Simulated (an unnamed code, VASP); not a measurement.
# Cross-check of Ta between VASP and the unnamed code

Aim: how closely do two programs agree when they are given the same cell, functional and k mesh? The structure shown is the end of the unnamed-code relaxation below.

Main program and level: unnamed code; plane waves, with VASP 6.6.1 beside it; PBEsol.

## Step 1: The starting structure

It takes space group P4_2/mmc (No. 131, tetragonal). The conventional cell has a = 5.096 Å, b = 5.096 Å, c = 5.419 Å, α = 90.00°, β = 90.00°, γ = 90.00°. Nearest to Ta lie 12 Ta at 2.85 to 2.99 Å. Nearest to Ta lie 6 Ta at 2.71 to 2.89 Å. Nearest to Ta lie 6 Ta at 2.52 to 2.99 Å.

Coordinates:

```cif
data_structure
_symmetry_space_group_name_H-M 'P4_2/mmc'
_symmetry_Int_Tables_number 131
_cell_length_a 5.0956
_cell_length_b 5.0956
_cell_length_c 5.4193
_cell_angle_alpha 90.000
_cell_angle_beta 90.000
_cell_angle_gamma 90.000
_cell_volume 140.71
loop_
_atom_site_label
_atom_site_type_symbol
_atom_site_symmetry_multiplicity
_atom_site_Wyckoff_symbol
_atom_site_fract_x
_atom_site_fract_y
_atom_site_fract_z
_atom_site_occupancy
Ta1 Ta 2 c 0.00000 0.50000 0.00000 1
Ta2 Ta 2 e 0.00000 0.00000 0.25000 1
Ta3 Ta 4 k 0.24744 0.50000 0.50000 1
```

## Step 2: unnamed code: relaxation, PBEsol

The unnamed code runs on its PAW soft_1 files.

This run makes the geometry at which the two programs are then compared.

input.yaml

```yaml
crystal:
  lattice:
    - [5.09562631, 0.0, 0.0]
    - [0.0, 5.09562631, 0.0]
    - [0.0, 0.0, 5.347781014]
  atoms:
    - { symbol: Ta, position: [0.0, 0.0, 0.0] }
    - { symbol: Ta, position: [0.5, 0.5, 0.5] }
    - { symbol: Ta, position: [0.0, 0.5, 0.25] }
    - { symbol: Ta, position: [0.0, 0.5, 0.75] }
    - { symbol: Ta, position: [0.25, 0.0, 0.5] }
    - { symbol: Ta, position: [0.75, 0.0, 0.5] }
    - { symbol: Ta, position: [0.5, 0.75, 0.0] }
    - { symbol: Ta, position: [0.5, 0.25, 0.0] }
kpoints:
  mp_grid: { grid: [8, 8, 8] }
scf:
  occupations: { method: fermi_dirac, width: 0.05 }
hamiltonian:
  xc: pbesol
  pseudopotentials: { kind: paw, paw: { folder: soft_1 }, xc_functional: pbe }
basis:
  ecutwfc: 600
output:
  forces: true
  stress: true
relax:
  f_tol: 0.005
  max_steps: 70
  cell: { stress_tol: 0.02, p_target: 0, fix: [a, b, alpha, beta, gamma] }
```

Command:

```console
$ dft run input.yaml --threads 4 --pin off --max-ram 10240MiB --backend cpu --events-out ev --progress --plain --runs-dir out
```

Numbers of over 12 decimals in the logs are rounded to 6 here.

What it wrote:

```text
Engine: dft, aarch64-unknown-linux-gnu
Pseudopotentials: kind: paw
Pseudopotential: Ta, paw, valence charge 13, recommended cutoff 420 eV (normal), soft_1/Ta.paw
Functional definition: PBEsol
  exchange = pbesol_x
  correlation = pbesol_c
Crystal: 8 atoms, lattice volume = 138.857 Å³
Basis set: ecut = 600 eV, 4609 PW (Γ), exchange–correlation on 90×90×90 points (8 copies of the dense FFT grid, shifted against one another)
Bands: 63, of which v1, the nominal top of the filled ones, is band 52 counted from 1 (51 counted from 0)
Symmetry: 16 space group operations
Space group: P42/mmc (ITA 131), of the structure as read, at distance tolerance 5.2e-5 Å
k-points: 75 of 512
Non-local potential: Ta, projectors of the file, l = 0: 3, l = 1: 2, l = 2: 2, l = 3: 1
PAW form: soft (Blöchl's): semilocal exchange-correlation on the pseudo side does not see the compensation charge
PAW frozen core: Ta, regenerated for the run's functional, and the local potential with it (the file was generated under x = pbe(κ = 0.804, μ = 0.219515), c = pbe(β = 0.066725))
PAW one-centre angular grid: Ta, 590 points (default); XC on 64 Gauss nodes
Initial density: superposition of atomic densities (chi_scale 0.1, normalization cell)
Initial wavefunctions: pseudopotential atomic-orbital guess
Functional: x = pbesol(κ = 0.804, μ = 0.123457), c = pbesol(β = 0.046)
SCF iter   1: F=—  HF=-78459.753273 eV  |F-HF|=—  |Δ(HF+E_count)|=         —  Δρ=4.51e-2  dr2=2.77e0  ethr=3.10e-3  ⟨swp⟩=5.7  Hψ=18002  notcnv=0  defer=7
preconditioner: auto → Kerker (q_TF=auto, 2.600 Å⁻¹)  [metal: Δε(μ)=0.005 eV  Ē_g=4.421 eV  σ=0.050 eV  W_gap=0.02  n_scr=32 (ndim 8)  ℏωp=19.9 eV  f_vac=0.000  D(μ)=7.61/eV (n_scr^D=80)]
SCF iter   2: F=—  HF=-78459.043682 eV  |F-HF|=—  |Δ(HF+E_count)|=   7.10e-1  Δρ=2.75e-2  dr2=9.83e-1  ethr=2.66e-3  ⟨swp⟩=2.0  Hψ=5994  notcnv=0  defer=147
SCF iter   3: F=—  HF=-78458.664912 eV  |F-HF|=—  |Δ(HF+E_count)|=   3.79e-1  Δρ=2.38e-3  dr2=5.45e-3  ethr=9.45e-4  ⟨swp⟩=2.2  Hψ=8561  notcnv=0  defer=147
SCF iter   4: F=—  HF=-78458.663741 eV  |F-HF|=—  |Δ(HF+E_count)|=   1.17e-3  Δρ=3.24e-4  dr2=8.80e-5  ethr=5.24e-6  ⟨swp⟩=2.5  Hψ=7383  notcnv=0  defer=147
SCF iter   5: F=—  HF=-78458.663612 eV  |F-HF|=—  |Δ(HF+E_count)|=   1.30e-4  Δρ=5.18e-5  dr2=2.08e-6  ethr=8.46e-8  ⟨swp⟩=2.0  Hψ=8202  notcnv=0  defer=147
SCF iter   6: F=-78458.663612 eV  HF=-78458.663612 eV  |F-HF|=2.00e-8  |Δ(HF+E_count)|=   1.56e-7  Δρ=6.61e-6  dr2=4.07e-8  ethr=9.62e-11  ⟨swp⟩=5.0  Hψ=17561  notcnv=0
SCF 1 converged in 6 iterations: F = -78458.663612 eV  dr2 = 4.07e-8
  greatest PAW one-centre occupation: 0.999 electrons in one spin orbital (limit 2), on the Ta atom at site 1 (counted from 0), in its partial waves of l = 0
relax step   1: F+E_penalty+E_count = -78458.66361174 eV  Δ(F+E_penalty+E_count) = +0.000e0 eV  max|allowed force component| = 3.854e-1 eV/Å  Δτ_max = 0.0000 Å  P = +9.479 GPa  Ω = 138.857 Å³  fix = [a, b, alpha, beta, gamma]  reactions: a +11.983, b +11.983 GPa  (6 SCF iters, dr2 threshold 1.00e-7 eV, accepted)
[...]
relax step   4: F+E_penalty+E_count = -78458.69963963 eV  Δ(F+E_penalty+E_count) = -6.163e-5 eV  max|allowed force component| = 1.783e-3 eV/Å  Δτ_max = 0.0000 Å  P = +6.343 GPa  Ω = 140.760 Å³  energy of the carried Pulay correction = -5.656e-5 eV  fix = [a, b, alpha, beta, gamma]  reactions: a +9.575, b +9.575 GPa  (6 SCF iters, dr2 threshold 1.76e-7 eV, accepted)
[...]
relax step   5: F+E_penalty+E_count = -78458.69965914 eV  Δ(F+E_penalty+E_count) = -1.952e-5 eV  max|allowed force component| = 1.233e-4 eV/Å  Δτ_max = 0.0000 Å  P = +6.417 GPa  Ω = 140.713 Å³  energy of the carried Pulay correction = -5.516e-5 eV  fix = [a, b, alpha, beta, gamma]  reactions: a +9.625, b +9.625 GPa  (6 SCF iters, dr2 threshold 3.78e-8 eV, accepted)
[...]
relax step   6: F+E_penalty+E_count = -78458.69972034 eV  Δ(F+E_penalty+E_count) = -6.120e-5 eV  max|allowed force component| = 1.227e-4 eV/Å  Δτ_max = 0.0000 Å  P = +6.417 GPa  Ω = 140.713 Å³  fix = [a, b, alpha, beta, gamma]  reactions: a +9.625, b +9.625 GPa  stress off target by 5.83e-4 GPa on what of the cell is left free  SCF on the basis re-selected at this cell (its energy is not comparable with the rows above)  (9 SCF iters)
basis re-selected at this cell: Δ(F+E_penalty+E_count) = -6.120e-5 eV, ΔP = +0.000 GPa vs the last step (what re-selecting the basis moved, of the pressure what is left beyond the Pulay correction that the steps carried, after the strain that the cell walked since its last selection, with what the two solves' SCF thresholds leave and, on support functions, any second-order correction that the steps lacked; it is no m [...]
SCF converged after 9 iterations
Free energy (F): -78458.699720 eV
Harris-Foulkes:  -78458.699720 eV  (|F-HF|=1.46e-11)
Internal energy: -78458.638171 eV  (E = F + TS)
E sigma→0 (E₀):  -78458.668946 eV
Entropy (-TS):   -0.061550 eV (-7.694 meV/atom)
Fermi energy:    18.953463 eV
--- Per-component energies (eV) ---
  E_band       = -808.538860
  E_kinetic    = 3157.536378
  E_local      = -4344.557666  (includes V_loc(G=0)·N_el)
  E_nonlocal   = -68.348551
  E_hartree    = 1580.196976
  E_xc         = -2554.703760
  E_vxc        = -1873.097458  (∫ρ·V_xc dr)
  E_paw        = -65451.071153  (= ΣΔE_a)
  E_vpaw       = -840.465715  (= ΣTr[D̂ρ^β])
  E_aug_tail   = 0.000199  (compensation charges beyond the density's cutoff)
  E_ewald      = -10779.400298
  E_core_change = 1.709702  (= ΣΔE_core)
  E_smearing   = -0.061550  (= −TS)
  E_closure    = 0.000000  (closes the sum)
  Σ components = -78458.699720   (vs F -78458.699720, Δ=0.00e0)
--- Forces (eV/Å), atoms counted from 1 ---
  atom   1  Ta    -0.00000000    -0.00000000     0.00000000
  atom   2  Ta     0.00000000     0.00000000     0.00000000
  atom   3  Ta    -0.00000000     0.00000000     0.00000000
  atom   4  Ta     0.00000000    -0.00000000    -0.00000000
  atom   5  Ta     0.00012269    -0.00000000     0.00000000
  atom   6  Ta    -0.00012269     0.00000000    -0.00000000
  atom   7  Ta     0.00000000     0.00012269     0.00000000
  atom   8  Ta    -0.00000000    -0.00012269    -0.00000000
  max |Σ_I F_I| component: 1.13e-17 eV/Å
--- Stress (GPa, compression-positive) ---
        9.625255       0.000000       0.000000
        0.000000       9.625255      -0.000000
        0.000000      -0.000000       0.000583
  P = ⅓ Tr σ = 6.4170 GPa (64.170 kbar)
--- Relaxed structure (5 steps of the walk, 4 accepted, 1 SCFs on fresh bases) ---
  F+E_penalty+E_count = -78458.69972034 eV   max|allowed force component| = 1.227e-4 eV/Å   (the final SCF, on the basis selected at the relaxed cell)
  cell:  # Å, volume = 140.7133 Å³
    - [5.09562631, 0, 0]
    - [0, 5.09562631, 0]
    - [0, 0, 5.419258]
  atoms:
    - { symbol: Ta, position: [0, 0, 0] }
    - { symbol: Ta, position: [0.5, 0.5, 0.5] }
    - { symbol: Ta, position: [0, 0.5, 0.25] }
    - { symbol: Ta, position: [0, 0.5, 0.750000] }
    - { symbol: Ta, position: [0.247438, 0, 0.5] }
    - { symbol: Ta, position: [0.752562, 0, 0.5] }
    - { symbol: Ta, position: [0.5, 0.747438, 0] }
    - { symbol: Ta, position: [0.5, 0.252562, 0] }
```

Elapsed: 84 s, on 4 threads of Arm Neoverse V1, shared host; peak memory 1.2 GiB.

In the SCF lines HF is the Harris–Foulkes energy and dr2 the Hartree energy of the density residual, in eV; the loop may stop once dr2 is under the threshold and the program's other checks hold. Hψ counts applications of the Hamiltonian.

## Step 3: VASP: single point, PBEsol, pair 1

The same cell, functional, mesh and smearing now go to VASP, with its own data sets.

Lines of VASP's logs that name or quote its potential files are left out.

INCAR

```
SYSTEM = Ta
PREC = Accurate
ENCUT = 500
EDIFF = 1E-06
NELM = 120
ISMEAR = -1
SIGMA = 0.05
LREAL = .FALSE.
ALGO = Normal
GGA = PS
NBANDS = 54
LASPH = .TRUE.
LORBIT = 11
LWAVE = .FALSE.
LCHARG = .FALSE.
ISIF = 2
GGA_COMPAT = .FALSE.
KPAR = 2
```

POSCAR

```
Ta
1.0
    5.0956263100      0.0000000000      0.0000000000
    0.0000000000      5.0956263100      0.0000000000
    0.0000000000      0.0000000000      5.4192583097
Ta
8
Direct
    0.0000000000      0.0000000000      0.0000000000
    0.5000000000      0.5000000000      0.5000000000
    0.0000000000      0.5000000000      0.2500000000
    0.0000000000      0.5000000000      0.7500000000
    0.2474378453      0.0000000000      0.5000000000
    0.7525621547      0.0000000000      0.5000000000
    0.5000000000      0.7474378453      0.0000000000
    0.5000000000      0.2525621547      0.0000000000
```

KPOINTS

```
Automatic mesh
0
Gamma
8 8 8
0 0 0
```

Potentials, in the order of the species: Ta_pv (PBE family, release 64).

Command:

```console
$ mpirun -np 2 vasp_std
```

What it wrote:

```text
[banner, memory and clock lines left out]
running    2 mpi-ranks, on    1 nodes
 distrk:  each k-point on    1 cores,    2 groups
 distr:  one band on    1 cores,    1 groups

 POSCAR found type information on POSCAR Ta
 POSCAR found :  1 types and       8 ions
|                                                                             |
|               ----> ADVICE to this user running VASP <----                  |
|                                                                             |
|     You enforced a specific xc type in the INCAR file but a different       |
|     [... a line on the potential file left out ...]
|     I HOPE YOU KNOW WHAT YOU ARE DOING!                                     |
|                                                                             |

 LDA part: xc-table for (Slater+PW92), standard interpolation
 POSCAR, INCAR and KPOINTS ok, starting setup
 FFT: planning ... GRIDC
 FFT: planning ... GRID_SOFT
 FFT: planning ... GRID
 WAVECAR not read
 entering main loop
       N       E                     dE             d eps       ncg     rms          rms(c)
DAV:   1     0.923839861225E+03    0.92384E+03   -0.47593E+04  8140   0.167E+03
DAV:   2    -0.552834850352E+02   -0.97912E+03   -0.95825E+03  8702   0.510E+02
DAV:   3    -0.102336357962E+03   -0.47053E+02   -0.45028E+02 10106   0.964E+01
DAV:   4    -0.103785023984E+03   -0.14487E+01   -0.14202E+01  9608   0.147E+01
DAV:   5    -0.103828511710E+03   -0.43488E-01   -0.43350E-01 10006   0.214E+00    0.416E+01
DAV:   6    -0.100828817826E+03    0.29997E+01   -0.33121E+00  9226   0.103E+01    0.207E+01
DAV:   7    -0.998550619870E+02    0.97376E+00   -0.30944E+00  9384   0.954E+00    0.117E+00
DAV:   8    -0.998380845815E+02    0.16977E-01   -0.13500E-01 10146   0.244E+00    0.777E-01
DAV:   9    -0.998304766421E+02    0.76079E-02   -0.32776E-02 10152   0.120E+00    0.333E-01
DAV:  10    -0.998291832688E+02    0.12934E-02   -0.72636E-03 10076   0.582E-01    0.138E-01
DAV:  11    -0.998291371177E+02    0.46151E-04   -0.69125E-04  9808   0.140E-01    0.742E-02
DAV:  12    -0.998291376386E+02   -0.52090E-06   -0.67127E-05 10044   0.533E-02    0.154E-02
DAV:  13    -0.998291345129E+02    0.31257E-05   -0.50601E-06  7698   0.160E-02    0.546E-03
DAV:  14    -0.998291337882E+02    0.72470E-06   -0.60526E-07  5352   0.485E-03
   1 F= -.99829134E+02 E0= -.99798390E+02  d E =-.614882E-01
```

Hardware: 2 MPI ranks of Intel Xeon at 2.60GHz (Ice Lake), shared host.

OUTCAR, selected parts (step 3):

```text
ion  position               nearest neighbor table
   1  0.000  0.000  0.000-   7 2.85   8 2.85   7 2.85   8 2.85   3 2.89   4 2.89   3 2.89   4 2.89
                             5 2.99   6 2.99   5 2.99   6 2.99
   2  0.500  0.500  0.500-   5 2.85   6 2.85   5 2.85   6 2.85   3 2.89   4 2.89   3 2.89   4 2.89
                             7 2.99   8 2.99   7 2.99   8 2.99
   3  0.000  0.500  0.250-   4 2.71   4 2.71   1 2.89   2 2.89   1 2.89   2 2.89   8 3.15   5 3.15
                             6 3.15   5 3.15   6 3.15   7 3.15   7 3.15   8 3.15
   4  0.000  0.500  0.750-   3 2.71   3 2.71   1 2.89   2 2.89   1 2.89   2 2.89   8 3.15   5 3.15
                             6 3.15   5 3.15   6 3.15   7 3.15   7 3.15   8 3.15
   5  0.247  0.000  0.500-   6 2.52   6 2.57   2 2.85   2 2.85   1 2.99   1 2.99   4 3.15   3 3.15
                             3 3.15   4 3.15   8 3.26   8 3.26   7 3.26   7 3.26
   6  0.753  0.000  0.500-   5 2.52   5 2.57   2 2.85   2 2.85   1 2.99   1 2.99   3 3.15   3 3.15
                             4 3.15   4 3.15   8 3.26   7 3.26   7 3.26   8 3.26
   7  0.500  0.747  0.000-   8 2.52   8 2.57   1 2.85   1 2.85   2 2.99   2 2.99   4 3.15   3 3.15
                             3 3.15   4 3.15   6 3.26   5 3.26   6 3.26   5 3.26
   8  0.500  0.253  0.000-   7 2.52   7 2.57   1 2.85   1 2.85   2 2.99   2 2.99   3 3.15   4 3.15
                             3 3.15   4 3.15   5 3.26   6 3.26   5 3.26   6 3.26

  LATTYP: Found a simple tetragonal cell.
 ALAT       =     5.0956263100
 C/A-ratio  =     1.0635117216

 Subroutine GETGRP returns: Found 16 space group operations
 (whereof  8 operations were pure point group operations)

The static configuration has the point symmetry D_2h.
 The point group associated with its full space group is D_4h.

 Found     75 irreducible k-points:

   k-points           NKPTS =     75   k-points in BZ     NKDIM =     75   number of bands    NBANDS=     54

   dimension x,y,z NGX =    40 NGY =   40 NGZ =   40
   dimension x,y,z NGXF=    80 NGYF=   80 NGZF=   80

   ENCUT  =  500.0 eV  36.75 Ry    6.06 a.u.   9.29  9.29  9.88*2*pi/ulx,y,z

   NELECT =      88.0000    total number of electrons

 k-points in reciprocal lattice and weights: Automatic mesh
   0.00000000  0.00000000  0.00000000       0.002
   0.12500000  0.00000000  0.00000000       0.008
   0.25000000  0.00000000  0.00000000       0.008
   0.37500000  0.00000000  0.00000000       0.008
   0.50000000  0.00000000  0.00000000       0.004
   0.12500000  0.12500000  0.00000000       0.008
   0.25000000  0.12500000  0.00000000       0.016
   0.37500000  0.12500000  0.00000000       0.016
   0.50000000  0.12500000  0.00000000       0.008
[...]
0.50000000  0.37500000  0.50000000       0.008
   0.50000000  0.50000000  0.50000000       0.002

 average (electrostatic) potential at core
       1 -35.9788       2 -35.9788       3 -36.0674       4 -36.0674       5 -36.0164
       6 -36.0164       7 -36.0164       8 -36.0164

 E-fermi :   5.6366

 k-point     1 :       0.0000    0.0000    0.0000
  band No.  band energies     occupation
    ...
     40       4.3551      2.00000
     41       4.4821      2.00000
     42       4.8166      2.00000
     43       4.8166      2.00000
     44       5.0133      1.99999
     45       5.7894      0.08994
     46       5.8014      0.07148
     47       6.4126      0.00000
     48       6.4126      0.00000
     49       6.4176      0.00000
    ...

 k-point     2 :       0.1250    0.0000    0.0000
  band No.  band energies     occupation
    ...
     40       4.3600      2.00000
     41       4.4560      2.00000
     42       4.8855      2.00000
     43       5.0233      1.99999
     44       5.3991      1.98284
     45       5.7786      0.11048
     46       5.8450      0.03048
     47       6.3898      0.00000
     48       6.4117      0.00000
     49       6.5894      0.00000
    ...

 k-point     3 :       0.2500    0.0000    0.0000
  band No.  band energies     occupation
    ...
     40       4.5157      2.00000
     41       4.7549      2.00000
     42       5.2228      1.99949
     43       5.3544      1.99294
     44       5.6082      1.27630
     45       5.7457      0.20262
     46       5.9605      0.00307
     47       6.3015      0.00000
     48       6.3457      0.00000
     49       7.0332      0.00000
    ...

  Total        8.7500974      8.7500974      0.1377678      0.0000000      0.0000000      0.0000000
  in kB       99.6296208     99.6296208      1.5686401      0.0000000      0.0000000      0.0000000
  external PRESSURE =      66.9426272 kB  Pullay stress =       0.0000000 kB

  energy-cutoff  :      500.00
  volume of cell :      140.71
      direct lattice vectors                 reciprocal lattice vectors
     5.095626310  0.000000000  0.000000000     0.196246730  0.000000000  0.000000000
     0.000000000  5.095626310  0.000000000     0.000000000  0.196246730  0.000000000
     0.000000000  0.000000000  5.419258310     0.000000000  0.000000000  0.184527096

 POSITION                                       TOTAL-FORCE (eV/Angst)
 -----------------------------------------------------------------------------------
      0.00000      0.00000      0.00000         0.000000      0.000000      0.000000
      2.54781      2.54781      2.70963         0.000000      0.000000      0.000000
      0.00000      2.54781      1.35481         0.000000      0.000000     -0.000000
      0.00000      2.54781      4.06444        -0.000000      0.000000     -0.000000
      1.26085      0.00000      2.70963         0.011945      0.000000     -0.000000
      3.83478      0.00000      2.70963        -0.011945      0.000000      0.000000
      2.54781      3.80866      0.00000         0.000000      0.011945     -0.000000
      2.54781      1.28696      0.00000         0.000000     -0.011945      0.000000
 -----------------------------------------------------------------------------------
    total drift:                                0.000000      0.000000      0.000000

  FREE ENERGIE OF THE ION-ELECTRON SYSTEM (eV)
  ---------------------------------------------------
  free  energy   TOTEN  =       -99.8291337882 eV

  energy  without entropy=      -99.7676455678  energy(sigma->0) =      -99.79838968

 total charge
# of ion       s       p       d       tot
------------------------------------------
    1        0.404   6.205   2.387   8.996
    2        0.404   6.205   2.387   8.996
    3        0.377   6.195   2.373   8.945
    4        0.377   6.195   2.373   8.945
    5        0.384   6.181   2.458   9.024
    6        0.384   6.181   2.458   9.024
    7        0.384   6.181   2.458   9.024
    8        0.384   6.181   2.458   9.024
--------------------------------------------------
tot          3.099  49.526  19.352  71.977

[... 3 further parts left out ...]
```

The run ends at a pressure of 6.69 GPa, with forces up to 0.012 eV/Å.

## Step 4: Comparison

Known differences besides the potentials themselves: the data sets hold 104 valence electrons in the unnamed code (on its PAW soft_1 files) and 88 in VASP; the cutoff is 600 eV in the unnamed code and 500 eV in VASP; the unnamed code makes its cores anew for this functional, VASP keeps those of its PBE data sets; the unnamed code's pressure holds a Pulay correction, VASP's none. Total energies have different zeros and are not compared.

Both answers:

```
      quantity  unnamed  VASP  difference
pressure (GPa)    6.42  6.69       -0.28
```

The largest component of a force difference here is 12 meV/Å.

[end of part 1 of 2]

[Lines on the potential files, build, host, timing and source positions are cut from VASP's logs without a mark.]

[Logs are printed without paths, hosts, clocks, repeated set-up lines and the standing remarks that a program may print on its own settings, such as how far it seeks lower states.]

[Hosts, paths, dates, database ids (printed as entryN), source tags and the programs' standing remarks are cut or masked in the printed files.]

[VASP runs that did not converge can be left out without a line of their own.]
